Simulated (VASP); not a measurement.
A 71-atom supercell of GaN (wurtzite) holds Si on the Ga site with a neighbouring N vacancy in charge state +0. It is relaxed twice, with the total moment held at 0 and at 2 μB. Method: PBE GGA, VASP's PBE PAW potentials (set 64) (plane waves; VASP). Settings: PREC = Normal, LREAL = Auto, ISYM = 0, EDIFF = 1E-5, 400 eV cut-off, 1×1×1 Γ-centred mesh, Gaussian smearing of 0.050 eV, potentials Ga N Si.

The supercell is sampled at Γ alone, which is coarse: total energies, pressure and levels can be off, energies of defects by several tenths of an eV.

Problem. Which spin state lies lower, and by how much?

Solution. The state with 0 μB lies lower, by 0.36 eV.

The cell is a supercell with a defect, built from GaN (wurtzite).
